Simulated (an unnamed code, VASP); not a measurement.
**Si in VASP and in the unnamed code**

```
Si
1.0
     3.84720    0.00000    0.00000
    -1.92360    3.33177    0.00000
     0.00000    0.00000   18.44470
Si
4
Direct
  0.33333 0.66667 0.26958
  0.66667 0.33333 0.24397
  0.66667 0.33333 0.52832
  0.00000 0.00000 0.50271
```

Alike in both runs: task single point; functional PBE; dispersion D3(BJ); k mesh 9 × 9 × 1; occupations gaussian, width 0.1 eV; no spin polarisation.

|  | VASP | unnamed code |
| --- | --- | --- |
| version | VASP 6.6.1 | unnamed code |
| potentials or method | VASP PAW PBE potentials, release 64 (Si), cutoff 520 eV | scalar-relativistic, plane waves, PAW |
| valence electrons in the cell | 16 | 16 |

```tsv
	VASP	unnamed code	unnamed code less VASP
gap on the k mesh at the Fermi level (eV)	none	none	-
rms of the force components (eV/Å)	0.044	0.045	+0.0013
```

Atom by atom the forces differ by 0.004 eV/Å (rms over components). A gap of «none» marks a metal or a gap that the smearing closes.

Cost of the runs:

|  | VASP | unnamed code |
| --- | --- | --- |
| wall time | not given | 3.8 s |
| run on | 1 core | 1 thread |
| processor | Intel Xeon Platinum 8488C (Sapphire Rapids) | Intel Xeon Platinum 8259CL (Skylake/Cascade Lake) |
| launch command | `mpirun -np 1 vasp_std > vasp.out` | `dft run input.yaml --threads 1 --pin off --max-ram 3072MiB --backend cpu --events-out ev --progress --plain --runs-dir out` |

Each time is that of a single run on a shared host, so it is rough. A run may also have computed things that aren't shown. The unnamed code was a development build.
